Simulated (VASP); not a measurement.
# SiAg (Pm-3m) in VASP: notebook

The runs below take SiAg through single point, relaxation of cell and atoms, with PBE.

Program: VASP 6.6.1. These are calculated values, not measurements. Logs are shortened: lines on timing, memory, paths and dates and some standing lists are left out, and cuts for length are marked.

## (1) Starting point

It takes space group Pm-3m (No. 221, cubic). Conventional cell: a = 3.131 Å, b = 3.131 Å, c = 3.131 Å, α = 90.00°, β = 90.00°, γ = 90.00°. Ag (site symmetry m-3m) is surrounded by 8 Si at 2.71 Å. Si (site symmetry m-3m) is surrounded by 8 Ag at 2.71 Å.

The cell was built by a generator and needn't be a form met in nature.

## (2) Single point, PBE

Input file INCAR:

```
  PREC = Accurate
  ENCUT = 520
  EDIFF = 1E-6
  ISMEAR = 0
  SIGMA = 0.1
  LREAL = F
  LASPH = T
  NELM = 60
  ALGO = Normal
  ISIF = 2
  LWAVE = F
  LCHARG = F
  GGA = PE
  NBANDS = 14
```

Input file KPOINTS:

```
regular mesh
0
Gamma
  6 6 6
```

Input file POSCAR:

```
SiAg
1.0
    3.1307042500      0.0000000000      0.0000000000
    0.0000000000      3.1307042500      0.0000000000
    0.0000000000      0.0000000000      3.1307042500
Ag Si
1 1
Direct
    0.0000000000      0.0000000000      0.0000000000
    0.5000000000      0.5000000000      0.5000000000
```

Potentials or basis: VASP PAW PBE potentials, release 64 (Ag, Si).

Launch:

```sh
$ cat potpaw_PBE.64/Ag/POTCAR potpaw_PBE.64/Si/POTCAR > POTCAR
$ mpirun -np 1 vasp_std > vasp.out
```

OUTCAR:

```text
PREC = Accurate
   ENCUT = 520
   EDIFF = 1E-6
   ISMEAR = 0
   LREAL = F
   LASPH = T
   NELM = 60
   ISIF = 2
   GGA = PE

 ion  position               nearest neighbor table
   1  0.000  0.000  0.000-   2 2.71   2 2.71   2 2.71   2 2.71   2 2.71   2 2.71   2 2.71   2 2.71

   2  0.500  0.500  0.500-   1 2.71   1 2.71   1 2.71   1 2.71   1 2.71   1 2.71   1 2.71   1 2.71

  LATTYP: Found a simple cubic cell.
 ALAT       =     3.1307042500

  Lattice vectors:

 A1 = (   3.1307042500,   0.0000000000,   0.0000000000)
 A2 = (   0.0000000000,   3.1307042500,   0.0000000000)
 A3 = (   0.0000000000,   0.0000000000,   3.1307042500)

Analysis of symmetry for initial positions (statically):
=====================================================================
 Subroutine PRICEL returns:
 Original cell was already a primitive cell.

 Routine SETGRP: Setting up the symmetry group for a
 simple cubic supercell.

 Subroutine GETGRP returns: Found 48 space group operations
 (whereof 48 operations were pure point group operations)
 out of a pool of 48 trial point group operations.

The static configuration has the point symmetry O_h .

Analysis of symmetry for dynamics (positions and initial velocities):
=====================================================================
 Subroutine PRICEL returns:
 Original cell was already a primitive cell.

 Routine SETGRP: Setting up the symmetry group for a
 simple cubic supercell.

 Subroutine GETGRP returns: Found 48 space group operations
 (whereof 48 operations were pure point group operations)
 out of a pool of 48 trial point group operations.

The dynamic configuration has the point symmetry O_h .

 Subroutine INISYM returns: Found 48 space group operations
 (whereof 48 operations are pure point group operations),
 and found     1 'primitive' translations

----------------------------------------------------------------------------------------

                                     Primitive cell

  volume of cell :      30.6850

  direct lattice vectors                    reciprocal lattice vectors
     3.130704250  0.000000000  0.000000000     0.319416949  0.000000000  0.000000000
     0.000000000  3.130704250  0.000000000     0.000000000  0.319416949  0.000000000
     0.000000000  0.000000000  3.130704250     0.000000000  0.000000000  0.319416949

  length of vectors
     3.130704250  3.130704250  3.130704250     0.319416949  0.319416949  0.319416949

  position of ions in fractional coordinates (direct lattice)
     0.000000000  0.000000000  0.000000000
     0.500000000  0.500000000  0.500000000

  ion indices of the primitive-cell ions
   primitive index   ion index
                 1           1
                 2           2

----------------------------------------------------------------------------------------

 KPOINTS: regular mesh

Automatic generation of k-mesh.
 Grid dimensions read from file:
 generate k-points for:    6    6    6

 Generating k-lattice:

  Cartesian coordinates                     Fractional coordinates (reciprocal lattice)
     0.053236158  0.000000000  0.000000000     0.166666667  0.000000000  0.000000000
     0.000000000  0.053236158  0.000000000     0.000000000  0.166666667  0.000000000
     0.000000000  0.000000000  0.053236158     0.000000000  0.000000000  0.166666667

  Length of vectors
     0.053236158  0.053236158  0.053236158

  Shift w.r.t. Gamma in fractional coordinates (k-lattice)
     0.000000000  0.000000000  0.000000000

 Subroutine IBZKPT returns following result:
 ===========================================

 Found     20 irreducible k-points:

 Following reciprocal coordinates:
            Coordinates               Weight
  0.000000  0.000000  0.000000      1.000000
  0.166667  0.000000  0.000000      6.000000
  0.333333  0.000000  0.000000      6.000000
  0.500000  0.000000  0.000000      3.000000
  0.166667  0.166667  0.000000     12.000000
  0.333333  0.166667  0.000000     24.000000
[... 12 lines left out ...]
  0.500000  0.500000  0.333333      6.000000
  0.500000  0.500000  0.500000      1.000000
   k-points           NKPTS =     20   k-points in BZ     NKDIM =     20   number of bands    NBANDS=     14
   number of dos      NEDOS =    301   number of ions     NIONS =      2
   total plane-waves  NPLWV =  13824
   dimension x,y,z NGX =    24 NGY =   24 NGZ =   24
   dimension x,y,z NGXF=    48 NGYF=   48 NGZF=   48
   ions per type =               1   1
   NGX,Y,Z   is equivalent  to a cutoff of  12.74, 12.74, 12.74 a.u.
   NGXF,Y,Z  is equivalent  to a cutoff of  25.49, 25.49, 25.49 a.u.
 SYSTEM =  unknown system
   PREC   = accura    normal or accurate (medium, high low for compatibility)
   ISTART =      0    job   : 0-new  1-cont  2-samecut
   ICHARG =      2    charge: 1-file 2-atom 10-const
   ISPIN  =      1    spin polarized calculation?
   LNONCOLLINEAR =      F non collinear calculations
   LSORBIT =      F    spin-orbit coupling
   LASPH  =      T    aspherical Exc in radial PAW
   ENCUT  =  520.0 eV  38.22 Ry    6.18 a.u.   5.82  5.82  5.82*2*pi/ulx,y,z
   NELM   =     60;   NELMIN=  2; NELMDL= -5     # of ELM steps
   EDIFF  = 0.1E-05   stopping-criterion for ELM
   LREAL  =      F    real-space projection
   EDIFFG = 0.1E-04   stopping-criterion for IOM
   NSW    =      0    number of steps for IOM
   IBRION =     -1    ionic relax: 0-MD 1-quasi-New 2-CG
   NFREE  =      0    steps in history (QN), initial steepest desc. (CG)
   ISIF   =      2    stress and relaxation
   ISYM   =      2    0-nonsym 1-usesym 2-fastsym
   POTIM  = 0.5000    time-step for ionic-motion
   TEBEG  =    0.0;   TEEND  =   0.0 temperature during run
   PSTRESS=    0.0 pullay stress
   NELECT =      15.0000    total number of electrons
   NUPDOWN=      -1.0000    fix difference up-down
   EMIN   =  10.00;   EMAX   =-10.00  energy-range for DOS
   EFERMI =   0.00;   METHOD = LEGACY
   ISMEAR =     0;   SIGMA  =   0.10  broadening in eV -4-tet -1-fermi 0-gaus
   EFERMI_NEDOS =   21; number of points for ismear=-14 and -15
   IALGO  =     38    algorithm
   IMIX   =      4    mixing-type and parameters
     AMIX     =   0.40;   BMIX     =  1.00
     AMIX_MAG =   1.60;   BMIX_MAG =  1.00
  volume/ion in A,a.u.               =      15.34       103.54
  Fermi-wavevector in a.u.,A,eV,Ry     =   1.289624  2.437037 22.628269  1.663131
  Thomas-Fermi vector in A             =   2.421506
   LORBIT       =      0    0 simple, 1 ext, 2 COOP (PROOUT), +10 PAW based schemes
   GGA     = PE    functional components
   LHFCALC =     F    Hartree Fock is set to
   AEXX    =    0.0000 exact exchange contribution
   IVDW    =     0    specifies the selected vdW correction
   LEPSILON=     F    determine dielectric tensor
   LRPA    =     F    only Hartree local field effects (RPA)
 non-spin polarized calculation
 Gauss-broadening in eV      SIGMA  =   0.10
  energy-cutoff  :      520.00
  volume of cell :       30.69
 maximum number of plane-waves:       844
 NGX is ok and might be reduce to    24
   NGX = 11   NGY = 11   NGZ = 11

 number of electron      15.0000009 magnetization

 Free energy of the ion-electron system (eV)
  ---------------------------------------------------
  ext. energy  EPLUGINS =         0.00000000
  ---------------------------------------------------
  free energy    TOTEN  =        -7.05716827 eV

  energy without entropy =       -7.05049662  energy(sigma->0) =       -7.05383244

 E-fermi :  10.0923     XC(G=0): -11.9151

 val. band max:       10.0787137740   @ k =   0.1667   0.1667   0.0000
 cond. band min:      10.2516366431   @ k =   0.5000   0.5000   0.0000
 fundamental gap:      0.1729228691
 Fermi energy:        10.0923304632

 k-point     1 :       0.0000    0.0000    0.0000
  band No.  band energies     occupation
      1      -2.0799      2.00000
      2       3.4563      2.00000
      3       3.4563      2.00000
      4       5.0192      2.00000
      5       5.0192      2.00000
      6       5.0192      2.00000
      7      11.7434      0.00000
      8      11.7434      0.00000
      9      11.7434      0.00000
     10      16.5166      0.00000
     11      16.8260      0.00000
     12      16.8260      0.00000
     13      26.5334      0.00000
     14      26.5334      0.00000

 k-point     2 :       0.1667    0.0000    0.0000
  band No.  band energies     occupation
      1      -1.6543      2.00000
      2       3.5322      2.00000
      3       3.5403      2.00000
      4       4.7899      2.00000
      5       4.7899      2.00000
      6       5.0428      2.00000
      7       9.4816      2.00000
      8      12.3760      0.00000
      9      12.3760      0.00000
     10      16.6253      0.00000
     11      16.8569      0.00000
     12      19.6750      0.00000
     13      23.2723      0.00000
     14      23.2723      0.00000

 k-point     3 :       0.3333    0.0000    0.0000
  band No.  band energies     occupation
      1      -0.4457      2.00000
      2       3.2302      2.00000
      3       3.6901      2.00000
      4       4.3918      2.00000
      5       4.3918      2.00000
      6       5.0905      2.00000
      7       7.0588      2.00000
      8      13.9606      0.00000
      9      13.9606      0.00000
     10      16.2005      0.00000
     11      17.5086      0.00000
     12      19.8838      0.00000
     13      19.8838      0.00000
     14      21.9465      0.00000
[... 256 lines left out ...]
 k-point    19 :       0.5000    0.5000    0.3333
  band No.  band energies     occupation
      1       2.1202      2.00000
      2       2.9456      2.00000
      3       2.9456      2.00000
      4       5.1521      2.00000
      5       5.6798      2.00000
      6       6.8891      2.00000
      7       9.0262      2.00000
      8       9.0262      2.00000
      9      10.9005      0.00000
     10      12.0912      0.00000
     11      14.5199      0.00000
     12      14.5199      0.00000
     13      17.9402      0.00000
     14      27.4489      0.00000

 k-point    20 :       0.5000    0.5000    0.5000
  band No.  band energies     occupation
      1       2.6785      2.00000
      2       2.6785      2.00000
      3       2.6785      2.00000
      4       5.6883      2.00000
      5       5.6883      2.00000
      6       6.1653      2.00000
      7      11.4352      0.00000
      8      11.4352      0.00000
      9      11.4352      0.00000
     10      11.6426      0.00000
     11      11.6426      0.00000
     12      11.6426      0.00000
     13      15.9581      0.00000
     14      30.5565      0.00000

------------------------ aborting loop because EDIFF is reached ----------------------------------------

  FORCE on cell =-STRESS in cart. coord.  units (eV):
  Direction    XX          YY          ZZ          XY          YZ          ZX
  --------------------------------------------------------------------------------------
  -------------------------------------------------------------------------------------
  Total        2.8670016      2.8670016      2.8670016      0.0000000      0.0000000      0.0000000
  in kB      149.6967543    149.6967543    149.6967543      0.0000000      0.0000000      0.0000000
  external PRESSURE =     149.6967543 kB  Pullay stress =       0.0000000 kB

 VOLUME and BASIS-vectors are now :
 -----------------------------------------------------------------------------
  energy-cutoff  :      520.00
  volume of cell :       30.69
      direct lattice vectors                 reciprocal lattice vectors
     3.130704250  0.000000000  0.000000000     0.319416949  0.000000000  0.000000000
     0.000000000  3.130704250  0.000000000     0.000000000  0.319416949  0.000000000
     0.000000000  0.000000000  3.130704250     0.000000000  0.000000000  0.319416949

 POSITION                                       TOTAL-FORCE (eV/Angst)
 -----------------------------------------------------------------------------------
      0.00000      0.00000      0.00000         0.000000      0.000000      0.000000
      1.56535      1.56535      1.56535         0.000000      0.000000      0.000000
 -----------------------------------------------------------------------------------
    total drift:                               -0.000000      0.000000      0.000000

  FREE ENERGIE OF THE ION-ELECTRON SYSTEM (eV)
  ---------------------------------------------------
  free  energy   TOTEN  =        -7.0571682656 eV

  energy  without entropy=       -7.0504966239  energy(sigma->0) =       -7.05383244
```

Wall time 6.5 s (1 thread of AMD EPYC 7R13 (Zen 3), shared host); peak memory 0.11 GiB.

What came out:

| Item | Value |
| --- | --- |
| Free energy | -7.0572 eV |
| Pressure | 15.0 GPa |
| Band gap on the k mesh | none (metal or under the smearing width) |

Levels at points of the mesh, in eV from the Fermi level:
```csv
k point,band 4,band 5,band 6,band 7,band 8,band 9,band 10,band 11
"(0.00, 0.00, 0.00)",-5.07,-5.07,-5.07,1.65,1.65,1.65,6.42,6.73
"(0.50, 0.00, 0.00)",-5.88,-5.88,-4.98,-3.65,5.32,5.32,5.89,7.77
"(0.50, 0.50, 0.00)",-5.61,-4.44,-4.32,-4.32,-1.96,0.16,4.92,10.61
"(0.50, 0.50, 0.50)",-4.40,-4.40,-3.93,1.34,1.34,1.34,1.55,1.55
```

## (3) Single point, PBE

This run uses another cell than the first one, of 17.40 Å³/atom, 1.134 times its volume.

Input file INCAR:

```
ALGO     = Normal         # electronic algorithm
EDIFF    = 1E-6           # SCF threshold, eV
ENCUT    = 520            # plane-wave cutoff, eV
GGA      = PE             # functional
ISIF     = 2              # what is computed and relaxed
ISMEAR   = 0              # smearing method
LASPH    = T              # aspherical terms in the spheres
LCHARG   = T              # write CHGCAR
LELF     = T              # ELF
LREAL    = F              # projectors in reciprocal space
LVHAR    = T            
LWAVE    = F              # write WAVECAR
NBANDS   = 14             # bands
NELM     = 60             # most SCF steps
PREC     = Accurate       # precision mode
SIGMA    = 0.1            # smearing width, eV
```

Input file KPOINTS:

```
k-points
0
Gamma
  10 10 10
```

Input file POSCAR:

```
SiAg
1.0
    3.2647430116      0.0000000000      0.0000000000
    0.0000000000      3.2647430116      0.0000000000
    0.0000000000      0.0000000000      3.2647430116
Ag Si
1 1
Direct
    0.0000000000      0.0000000000      0.0000000000
    0.5000000000      0.5000000000      0.5000000000
```

Potentials or basis: VASP PAW PBE potentials, release 64 (Ag, Si).

Launch:

```sh
$ cat potpaw_PBE.64/Ag/POTCAR potpaw_PBE.64/Si/POTCAR > POTCAR
$ mpirun -np 1 vasp_std > vasp.out
```

Wall time 16 s (1 thread of AMD EPYC 7R13 (Zen 3), shared host); peak memory 0.12 GiB.

The run converged. Its results:

```yaml
Free_energy: -7.2414 eV
Pressure: -0.1 GPa
Band_gap_on_the_k_mesh: none (metal or under the smearing width)
```

Levels at points of the mesh, in eV from the Fermi level:
| k point | band 3 | band 4 | band 5 | band 6 | band 7 | band 8 | band 9 | band 10 | band 11 | band 12 |
| --- | --- | --- | --- | --- | --- | --- | --- | --- | --- | --- |
| (0.00, 0.00, 0.00) | -5.87 | -4.66 | -4.66 | -4.66 | 1.57 | 1.57 | 1.57 | 5.05 | 6.57 | 6.57 |
| (0.50, 0.00, 0.00) | -5.63 | -5.30 | -5.30 | -4.58 | -3.45 | 4.59 | 4.59 | 6.12 | 7.26 | 7.56 |
| (0.50, 0.50, 0.00) | -5.07 | -5.07 | -4.15 | -3.71 | -3.71 | -2.36 | 0.15 | 4.38 | 10.02 | 10.63 |
| (0.50, 0.50, 0.50) | -6.54 | -4.26 | -4.12 | -4.12 | 1.23 | 1.23 | 1.23 | 1.64 | 1.64 | 1.64 |

## (4) Relaxation of cell and atoms, PBE

This run uses another cell than the first one, of 17.52 Å³/atom, 1.142 times its volume.

Input file INCAR:

```
SYSTEM = SiAg
PREC     = Accurate       ! precision mode
ENCUT    = 600            ! plane-wave cutoff, eV
EDIFF    = 1E-7           ! SCF threshold, eV
ISMEAR   = 0              ! smearing method
SIGMA    = 0.1            ! smearing width, eV
LREAL    = .False.        ! projectors in reciprocal space
LASPH    = .True.         ! aspherical terms in the spheres
NELM     = 60             ! most SCF steps
ALGO     = Normal         ! electronic algorithm
ISIF     = 3              ! what is computed and relaxed
LWAVE    = .False.        ! write WAVECAR
LCHARG   = .False.        ! write CHGCAR
GGA      = PE             ! functional
IBRION   = 2              ! ionic algorithm
NSW      = 100            ! ionic steps
EDIFFG   = -0.003         ! ionic threshold
```

Input file KPOINTS:

```
Automatic mesh
0
Gamma
  10 10 10
  0 0 0
```

Input file POSCAR:

```
SiAg
1.0
    3.2724324071      0.0000000000      0.0000000000
    0.0000000000      3.2724324071      0.0000000000
    0.0000000000      0.0000000000      3.2724324071
Ag Si
1 1
Direct
    0.0000000000      0.0000000000      0.0000000000
    0.5000000000      0.5000000000      0.5000000000
```

Launch:

```sh
$ cat potpaw_PBE.64/Ag/POTCAR potpaw_PBE.64/Si/POTCAR > POTCAR
$ mpirun -np 1 vasp_std > vasp.out
```

Wall time 41 s (1 thread of AMD EPYC 7R13 (Zen 3), shared host); peak memory 0.15 GiB.

Results (log left out):

* Free energy: -7.2415 eV
* Relaxed volume: 17.37 Å³/atom
* Relaxed cell: a = 3.263 Å, b = 3.263 Å, c = 3.263 Å, α = 90.00°, β = 90.00°, γ = 90.00°
* Space group after relaxing (to 0.05 Å): Pm-3m (No. 221)
* Energy gained by relaxing: 0.4 meV/atom
* Ionic steps: 3
* Pressure after relaxing: 0.0 GPa
* Band gap on the k mesh: none (metal or under the smearing width)

Step by step:
| step | energy change (eV) | largest force (eV/Å) | pressure (GPa) | volume (Å³) |
| --- | --- | --- | --- | --- |
| 1 | 0.0000 | 0.0000 | -0.79 | 35.04 |
| 2 | -0.0006 | 0.0000 | 0.34 | 34.61 |
| 3 | -0.0008 | 0.0000 | 0.01 | 34.73 |

Final structure:
```
CELL_PARAMETERS angstrom
3.26271 0.00000 0.00000
0.00000 3.26271 0.00000
0.00000 0.00000 3.26271
ATOMIC_POSITIONS crystal
Ag 0.00000 0.00000 0.00000
Si 0.50000 0.50000 0.50000
```

Levels at points of the mesh, in eV from the Fermi level:
```tsv
k point	band 5	band 6	band 7	band 8	band 9	band 10
(0.00, 0.00, 0.00)	-4.66	-4.66	1.57	1.57	1.57	5.07
(0.50, 0.00, 0.00)	-5.30	-4.59	-3.45	4.60	4.60	6.11
(0.50, 0.50, 0.00)	-4.15	-3.72	-3.72	-2.35	0.15	4.39
(0.50, 0.50, 0.50)	-4.13	-4.13	1.24	1.24	1.24	1.64
```

## (5) Overview

| task | cell | k mesh | cutoff (eV) | gap on the mesh (eV) | pressure (GPa) |
| --- | --- | --- | --- | --- | --- |
| single point | Pm-3m, 15.34 Å³/atom | 6 × 6 × 6 | 520 | none | 15.0 |
| single point | Pm-3m, 17.4 Å³/atom | 10 × 10 × 10 | 520 | none | -0.1 |
| relaxation of cell and atoms | relaxed | 10 × 10 × 10 | 600 | none | 0.0 |

Alike in all rows: level PBE; potentials or basis VASP PAW PBE potentials, release 64 (Ag, Si); no spin polarisation; smearing gaussian 0.1 eV.

Absolute energies hang on the potentials; compare differences alone.
